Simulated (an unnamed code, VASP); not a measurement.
# GaAs in two plane-wave programs

Aim: how closely do two programs agree when they are given the same cell, functional and k mesh? The cell is generated by rule, not measured, and may not be a known phase. The structure shown is the end of the unnamed-code relaxation below.

Program: the unnamed code. Level of theory: plane waves, with VASP 6.6.1 beside it; PBE. Results are calculated unless marked as measured.

**1. Starting point**

The structure is tetragonal, space group I-4m2 (No. 119). Conventional cell: a = 4.066 Å, b = 4.066 Å, c = 5.732 Å, α = 90.00°, β = 90.00°, γ = 90.00°. Ga has 4 As at 2.49 Å nearest. As has 4 Ga at 2.49 Å nearest. Farther neighbours are not listed.

Coordinates:

```cif
data_structure
_symmetry_space_group_name_H-M 'I-4m2'
_symmetry_Int_Tables_number 119
_cell_length_a 4.0660
_cell_length_b 4.0660
_cell_length_c 5.7320
_cell_angle_alpha 90.000
_cell_angle_beta 90.000
_cell_angle_gamma 90.000
_cell_volume 94.76
loop_
_atom_site_label
_atom_site_type_symbol
_atom_site_symmetry_multiplicity
_atom_site_Wyckoff_symbol
_atom_site_fract_x
_atom_site_fract_y
_atom_site_fract_z
_atom_site_occupancy
Ga1 Ga 2 a 0.00000 0.00000 0.00000 1
As1 As 2 d 0.00000 0.50000 0.75000 1
```

**2. The unnamed code: relaxation, PBE**

The unnamed code runs on its default PAW (the set named soft_2) files.

This run makes the geometry at which the two programs are then compared.

Contents of input.yaml:

```yaml
crystal:
  lattice:
    - [4.066, 0.0, 0.0]
    - [0.0, 4.066, 0.0]
    - [0.0, 0.0, 5.7498653588]
  atoms:
    - { symbol: Ga, position: [0.0, 0.0, 0.0] }
    - { symbol: As, position: [0.5, 0.0, 0.25] }
    - { symbol: Ga, position: [0.5, 0.5, 0.5] }
    - { symbol: As, position: [0.0, 0.5, 0.75] }
kpoints:
  mp_grid: { grid: [6, 6, 4] }
scf:
  occupations: { method: fixed }
  max_iter: 120
hamiltonian:
  xc: pbe
output: {}
relax:
  f_tol: 0.01
  max_steps: 40
  cell: { fix: [a, b, angles] }
```

Run with:

```
> dft run input.yaml --threads 4 --pin off --max-ram 10240MiB --backend cpu --events-out ev --progress --plain --runs-dir out
```

Numbers of over 12 decimals in the logs are rounded to 6 here.

What it wrote:

```text
Engine: dft, aarch64-unknown-linux-gnu
Pseudopotentials: kind: paw
Pseudopotential: Ga, paw, valence charge 13, recommended cutoff 420 eV (normal), Ga.paw
Pseudopotential: As, paw, valence charge 15, recommended cutoff 420 eV (normal), As.paw
Functional definition: PBE
  parameter kappa = 0.804
  parameter beta = 0.066725
  exchange = pbe_x(kappa = kappa, mu = beta*pi^2/3)
  correlation = pbe_c(beta = beta)
Crystal: 4 atoms, lattice volume = 95.059 Å³
Basis set: ecut = 420 eV, 1875 PW (Γ), exchange–correlation on 60×60×80 points (8 copies of the dense FFT grid, shifted against one another)
Bands: 34, of which v1, the nominal top of the filled ones, is band 28 counted from 1 (27 counted from 0)
Symmetry: 16 space group operations
Space group: I-4m2 (ITA 119), of the structure as read, at distance tolerance 4.6e-5 Å
k-points: 30 of 144 (time reversal used)
Non-local potential: Ga, projectors of the file, l = 0: 2, l = 1: 2, l = 2: 3, l = 3: 1
Non-local potential: As, projectors of the file, l = 0: 2, l = 1: 2, l = 2: 3, l = 3: 1
PAW form: soft (Blöchl's): semilocal exchange-correlation on the pseudo side does not see the compensation charge
PAW one-centre angular grid: Ga, 590 points (default); XC on 64 Gauss nodes
PAW one-centre angular grid: As, 590 points (default); XC on 64 Gauss nodes
Initial density: superposition of atomic densities (neutral atoms: chi_scale 0, normalization atom), corrected by the library's trained network
Initial wavefunctions: pseudopotential atomic-orbital guess
Functional: x = pbe(κ = 0.804, μ = 0.219515), c = pbe(β = 0.066725)
SCF iter   1: F=—  HF=-17279.705024 eV  |F-HF|=—  |Δ(HF+E_count)|=         —  Δρ=1.76e-3  dr2=5.19e-3  ethr=1.77e-3  ⟨swp⟩=4.4  Hψ=3332  notcnv=0  defer=103
preconditioner: auto → Resta (q_TF=auto, 2.498 Å⁻¹)  ε∞=3.5  [insulator: Δε(μ)=0.133 eV  Ē_g=14.470 eV  n_scr=28 (ndim 8)  ℏωp=22.9 eV  f_vac=0.103  ε∞_Penn≈3.5]
SCF iter   2: F=—  HF=-17279.702384 eV  |F-HF|=—  |Δ(HF+E_count)|=   2.64e-3  Δρ=9.71e-4  dr2=1.39e-3  ethr=9.27e-6  ⟨swp⟩=2.0  Hψ=1860  notcnv=0  defer=120
SCF iter   3: F=—  HF=-17279.702298 eV  |F-HF|=—  |Δ(HF+E_count)|=   8.64e-5  Δρ=5.04e-4  dr2=3.07e-4  ethr=2.48e-6  ⟨swp⟩=2.0  Hψ=1566  notcnv=0  defer=90
automatic band count: iteration 3 solves 33 bands in place of 34: the levels show a gap, and the empty bands left out lie too high to hold charge; the band table lists the bands solved (type scf.n_extra_bands for more)
SCF iter   4: F=—  HF=-17279.702247 eV  |F-HF|=—  |Δ(HF+E_count)|=   5.08e-5  Δρ=1.98e-4  dr2=5.25e-5  ethr=5.49e-7  ⟨swp⟩=2.0  Hψ=1541  notcnv=0  defer=88
SCF iter   5: F=—  HF=-17279.702290 eV  |F-HF|=—  |Δ(HF+E_count)|=   4.30e-5  Δρ=7.03e-5  dr2=4.25e-6  ethr=9.38e-8  ⟨swp⟩=2.0  Hψ=1506  notcnv=0  defer=25
SCF iter   6: F=—  HF=-17279.702293 eV  |F-HF|=—  |Δ(HF+E_count)|=   2.74e-6  Δρ=1.17e-5  dr2=1.33e-7  ethr=7.60e-9  ⟨swp⟩=2.0  Hψ=1806  notcnv=0  defer=44
SCF iter   7: F=-17279.702293 eV  HF=-17279.702293 eV  |F-HF|=1.09e-8  |Δ(HF+E_count)|=   2.80e-7  Δρ=4.96e-6  dr2=1.86e-8  ethr=1.79e-10  ⟨swp⟩=4.0  Hψ=3625  notcnv=0
SCF 1 converged in 7 iterations: F = -17279.702293 eV  dr2 = 1.86e-8
  greatest PAW one-centre occupation: 0.999 electrons in one spin orbital (limit 2), on the As atom at site 3 (counted from 0), in its partial waves of l = 2
relax step   1: F+E_penalty+E_count = -17279.70229287 eV  Δ(F+E_penalty+E_count) = +0.000e0 eV  max|allowed force component| = 7.665e-17 eV/Å  Δτ_max = 0.0000 Å  P = -0.186 GPa  Ω = 95.059 Å³  fix = [a, b, alpha, beta, gamma]  reactions: a -0.118, b -0.118 GPa  (7 SCF iters, dr2 threshold 1.00e-7 eV, accepted)
[...]
relax step   2: F+E_penalty+E_count = -17279.70266075 eV  Δ(F+E_penalty+E_count) = -3.679e-4 eV  max|allowed force component| = 3.903e-17 eV/Å  Δτ_max = 0.0000 Å  P = +0.004 GPa  Ω = 94.763 Å³  energy of the carried Pulay correction = +5.980e-5 eV  fix = [a, b, alpha, beta, gamma]  reactions: a +0.012, b +0.012 GPa  (3 SCF iters, dr2 threshold 2.60e-7 eV, accepted)
[...]
relax step   3: F+E_penalty+E_count = -17279.70259951 eV  Δ(F+E_penalty+E_count) = +6.125e-5 eV  max|allowed force component| = 4.163e-17 eV/Å  Δτ_max = 0.0000 Å  P = +0.004 GPa  Ω = 94.763 Å³  fix = [a, b, alpha, beta, gamma]  reactions: a +0.012, b +0.012 GPa  stress off target by 1.13e-2 GPa on what of the cell is left free  SCF on the basis re-selected at this cell (its energy is not comparable with the rows above)  (6 SCF iters)
basis re-selected at this cell: Δ(F+E_penalty+E_count) = +6.125e-5 eV, ΔP = -0.000 GPa vs the last step (what re-selecting the basis moved, of the pressure what is left beyond the Pulay correction that the steps carried, after the strain that the cell walked since its last selection, with what the two solves' SCF thresholds leave and, on support functions, any second-order correction that the steps lacked; it is no m [...]
SCF converged after 6 iterations
Free energy (F): -17279.702600 eV
Harris-Foulkes:  -17279.702600 eV  (|F-HF|=1.46e-11)
Internal energy: -17279.702600 eV  (E = F + TS)
E sigma→0 (E₀):  -17279.702600 eV
Fermi energy:    7.564129 eV
--- Per-component energies (eV) ---
  E_band       = -654.317663
  E_kinetic    = 436.435185
  E_local      = -7969.013982  (includes V_loc(G=0)·N_el)
  E_nonlocal   = -491.447645
  E_hartree    = 4001.457450
  E_xc         = -295.646899
  E_vxc        = -273.242158  (∫ρ·V_xc dr)
  E_paw        = -7648.978142  (= ΣΔE_a)
  E_vpaw       = -359.963535  (= ΣTr[D̂ρ^β])
  E_aug_tail   = -0.000218  (compensation charges beyond the density's cutoff)
  E_ewald      = -5312.508348
  E_smearing   = -0.000000  (= −TS)
  E_closure    = 0.000000  (closes the sum)
  Σ components = -17279.702600   (vs F -17279.702600, Δ=0.00e0)
--- Forces (eV/Å), atoms counted from 1 ---
  atom   1  Ga     0.00000000    -0.00000000     0.00000000
  atom   2  As    -0.00000000     0.00000000     0.00000000
  atom   3  Ga     0.00000000    -0.00000000     0.00000000
  atom   4  As    -0.00000000     0.00000000     0.00000000
  max |Σ_I F_I| component: 1.02e-16 eV/Å
--- Stress (GPa, compression-positive) ---
        0.011673      -0.000000       0.000000
       -0.000000       0.011673       0.000000
        0.000000       0.000000      -0.011338
  P = ⅓ Tr σ = 0.0040 GPa (0.040 kbar)
--- Relaxed structure (2 steps of the walk, 2 accepted, 1 SCFs on fresh bases) ---
  F+E_penalty+E_count = -17279.70259951 eV   max|allowed force component| = 4.163e-17 eV/Å   (the final SCF, on the basis selected at the relaxed cell)
  cell:  # Å, volume = 94.7630 Å³
    - [4.066, 0, 0]
    - [0, 4.066, 0]
    - [0, 0, 5.731970]
  atoms:
    - { symbol: Ga, position: [0, 0, 0] }
    - { symbol: As, position: [0.500000, 0, 0.25] }
    - { symbol: Ga, position: [0.500000, 0.500000, 0.5] }
    - { symbol: As, position: [0, 0.500000, 0.750000] }
```

Wall time 5.7 s (4 threads of Arm Neoverse V1, shared host); peak memory 0.4 GiB.

**3. VASP: single point, PBE**

The same cell, functional and mesh now go to VASP, with its own data sets.

Lines of VASP's logs that name or quote its potential files are left out.

Contents of INCAR:

```
SYSTEM = GaAs
PREC = Accurate
ENCUT = 500
EDIFF = 1E-06
NELM = 120
ISMEAR = 0
SIGMA = 0.01
LREAL = .FALSE.
ALGO = Normal
GGA = PE
NBANDS = 24
LORBIT = 11
LWAVE = .FALSE.
LCHARG = .FALSE.
ISIF = 2
LASPH = .TRUE.
GGA_COMPAT = .FALSE.
EFERMI = MIDGAP
```

Contents of POSCAR:

```
GaAs
1.0
    4.0660000000      0.0000000000      0.0000000000
    0.0000000000      4.0660000000      0.0000000000
    0.0000000000      0.0000000000      5.7319695586
Ga As
2 2
Direct
    0.0000000000      0.0000000000      0.0000000000
    0.5000000000      0.5000000000      0.5000000000
    0.5000000000      0.0000000000      0.2500000000
    0.0000000000      0.5000000000      0.7500000000
```

Contents of KPOINTS:

```
Automatic mesh
0
Gamma
6 6 4
0 0 0
```

The projector-augmented-wave data sets are Ga_d and As (PBE family, release 64).

Run with:

```
> mpirun -np 1 vasp_std
```

What it wrote:

```text
[banner, memory and clock lines left out]
running    1 mpi-ranks, on    1 nodes
 distrk:  each k-point on    1 cores,    1 groups
 distr:  one band on    1 cores,    1 groups

 POSCAR found type information on POSCAR GaAs
 POSCAR found :  2 types and       4 ions
 LDA part: xc-table for (Slater+PW92), standard interpolation
 POSCAR, INCAR and KPOINTS ok, starting setup
 FFT: planning ... GRIDC
 FFT: planning ... GRID_SOFT
 FFT: planning ... GRID
 WAVECAR not read
 entering main loop
       N       E                     dE             d eps       ncg     rms          rms(c)
DAV:   1     0.226158158183E+03    0.22616E+03   -0.17088E+04  1472   0.202E+03
DAV:   2     0.722565249509E+01   -0.21893E+03   -0.21360E+03  1584   0.431E+02
DAV:   3    -0.162094233130E+02   -0.23435E+02   -0.23278E+02  1768   0.116E+02
DAV:   4    -0.168234684306E+02   -0.61405E+00   -0.61360E+00  1656   0.207E+01
DAV:   5    -0.168363330022E+02   -0.12865E-01   -0.12860E-01  1800   0.269E+00    0.391E+00
DAV:   6    -0.165622008580E+02    0.27413E+00   -0.54336E-01  2056   0.100E+01    0.224E+00
DAV:   7    -0.165310145042E+02    0.31186E-01   -0.23156E-01  1704   0.259E+00    0.795E-01
DAV:   8    -0.165331154795E+02   -0.21010E-02   -0.37940E-02  1680   0.248E+00    0.138E-01
DAV:   9    -0.165334065128E+02   -0.29103E-03   -0.52620E-03  1736   0.122E+00    0.614E-02
DAV:  10    -0.165335309468E+02   -0.12443E-03   -0.63987E-04  1664   0.240E-01    0.304E-02
DAV:  11    -0.165336746747E+02   -0.14373E-03   -0.26391E-04  1792   0.840E-02    0.707E-03
DAV:  12    -0.165336740944E+02    0.58035E-06   -0.66013E-06  1712   0.199E-02
   1 F= -.16533674E+02 E0= -.16533674E+02  d E =-.229791E-30
```

Hardware: 1 MPI rank of Intel Xeon Platinum 8488C (Sapphire Rapids), shared host.

From OUTCAR (step 3):

```text
ion  position               nearest neighbor table
   1  0.000  0.000  0.000-   3 2.49   4 2.49   4 2.49   3 2.49
   2  0.500  0.500  0.500-   3 2.49   4 2.49   3 2.49   4 2.49
   3  0.500  0.000  0.250-   1 2.49   2 2.49   2 2.49   1 2.49
   4  0.000  0.500  0.750-   1 2.49   2 2.49   1 2.49   2 2.49

  LATTYP: Found a simple tetragonal cell.
 ALAT       =     4.0660000000
 C/A-ratio  =     1.4097318147

 Subroutine GETGRP returns: Found  8 space group operations
 (whereof  8 operations were pure point group operations)

The static configuration has the point symmetry D_2d.

 Found     30 irreducible k-points:

   k-points           NKPTS =     30   k-points in BZ     NKDIM =     30   number of bands    NBANDS=     24

   dimension x,y,z NGX =    30 NGY =   30 NGZ =   42
   dimension x,y,z NGXF=    60 NGYF=   60 NGZF=   84

   ENCUT  =  500.0 eV  36.75 Ry    6.06 a.u.   7.41  7.41 10.45*2*pi/ulx,y,z

   NELECT =      36.0000    total number of electrons

 k-points in reciprocal lattice and weights: Automatic mesh
   0.00000000  0.00000000  0.00000000       0.007
   0.16666667  0.00000000  0.00000000       0.028
   0.33333333  0.00000000  0.00000000       0.028
   0.50000000  0.00000000  0.00000000       0.014
   0.16666667  0.16666667  0.00000000       0.028
   0.33333333  0.16666667  0.00000000       0.056
   0.50000000  0.16666667  0.00000000       0.028
   0.33333333  0.33333333  0.00000000       0.028
   0.50000000  0.33333333  0.00000000       0.028
[...]
0.50000000  0.33333333  0.50000000       0.028
   0.50000000  0.50000000  0.50000000       0.007

 average (electrostatic) potential at core
       1 -66.7707       2 -66.7707       3 -50.7225       4 -50.7225

 E-fermi :   3.5869

 k-point     1 :       0.0000    0.0000    0.0000
  band No.  band energies     occupation
    ...
     14       0.9693      2.00000
     15       0.9693      2.00000
     16       3.4927      2.00000
     17       3.4927      2.00000
     18       3.5087      2.00000
     19       3.6650      0.00000
     20       5.0359      0.00000
     21       5.1528      0.00000
     22       7.2069      0.00000
     23       7.2149      0.00000
    ...

 k-point     2 :       0.1667    0.0000    0.0000
  band No.  band energies     occupation
    ...
     14       0.2446      2.00000
     15       1.1493      2.00000
     16       1.4050      2.00000
     17       2.8758      2.00000
     18       3.3817      2.00000
     19       5.1456      0.00000
     20       5.2630      0.00000
     21       6.6365      0.00000
     22       7.2902      0.00000
     23       7.4157      0.00000
    ...

 k-point     3 :       0.3333    0.0000    0.0000
  band No.  band energies     occupation
    ...
     14      -0.5605      2.00000
     15      -0.2207      2.00000
     16       1.5506      2.00000
     17       1.6500      2.00000
     18       2.9927      2.00000
     19       5.7122      0.00000
     20       5.8737      0.00000
     21       7.9167      0.00000
     22       8.0234      0.00000
     23       9.0353      0.00000
    ...

  Total        0.0930572      0.0930572      0.0774419      0.0000000      0.0000000      0.0000000
  in kB        1.5733380      1.5733380      1.3093267      0.0000000      0.0000000      0.0000000
  external PRESSURE =       1.4853342 kB  Pullay stress =       0.0000000 kB

  energy-cutoff  :      500.00
  volume of cell :       94.76
      direct lattice vectors                 reciprocal lattice vectors
     4.066000000  0.000000000  0.000000000     0.245941958  0.000000000  0.000000000
     0.000000000  4.066000000  0.000000000     0.000000000  0.245941958  0.000000000
     0.000000000  0.000000000  5.731969559     0.000000000  0.000000000  0.174460103

 POSITION                                       TOTAL-FORCE (eV/Angst)
 -----------------------------------------------------------------------------------
      0.00000      0.00000      0.00000        -0.000000      0.000000      0.000000
      2.03300      2.03300      2.86598         0.000000     -0.000000     -0.000000
      2.03300      0.00000      1.43299        -0.000000     -0.000000      0.000000
      0.00000      2.03300      4.29898        -0.000000     -0.000000      0.000000
 -----------------------------------------------------------------------------------
    total drift:                                0.000000      0.000000      0.000000

  FREE ENERGIE OF THE ION-ELECTRON SYSTEM (eV)
  ---------------------------------------------------
  free  energy   TOTEN  =       -16.5336740944 eV

  energy  without entropy=      -16.5336740944  energy(sigma->0) =      -16.53367409

 total charge
# of ion       s       p       d       tot
------------------------------------------
    1        0.881   0.756   9.986  11.623
    2        0.881   0.756   9.986  11.623
    3        1.212   1.566   0.028   2.806
    4        1.212   1.566   0.028   2.806
--------------------------------------------------
tot          4.187   4.644  20.028  28.860

[... 3 further parts left out ...]
```

The run ends at a pressure of 0.15 GPa.

**4. Differences**

Known differences besides the potentials themselves: fixed occupations in the unnamed code, narrow Gaussian smearing in VASP; the data sets hold 56 valence electrons in the unnamed code (on its default PAW (the set named soft_2) files) and 36 in VASP; the cutoff is 420 eV in the unnamed code and 500 eV in VASP; the unnamed code's pressure holds a Pulay correction, VASP's none. Total energies have different zeros and are not compared.

The two programs side by side:

| quantity | unnamed code | VASP | difference |
| --- | --- | --- | --- |
| pressure (GPa) | 0.00 | 0.15 | -0.14 |
| gap on the k mesh (eV) | 0.154 | 0.156 | -0.003 |

A gap on the mesh is an upper bound, since the band edges may lie between its points.

**5. Outcome**

```
difference in gap on the k mesh (single point, PBE) : -0.0027 eV
```

**Reading.** The difference in gap on the k mesh is -0.0027 eV (single point, PBE), within the 0.08 eV picked in this series as the mark of a large difference. The data sets hold unlike numbers of valence electrons (56 in the unnamed code and 36 in VASP), so part of the differences may come from the potentials. How closely two codes agree says nothing of how well the functional describes the real material.

[Lines on the potential files, build, host, timing and source positions are cut from VASP's logs without a mark.]

[Logs are printed without paths, hosts, clocks, repeated set-up lines and the standing remarks that a program may print on its own settings, such as how far it seeks lower states.]

[Hosts, paths, dates, database ids (printed as entryN), source tags and the programs' standing remarks are cut or masked in the printed files.]

[VASP runs that did not converge can be left out without a line of their own.]
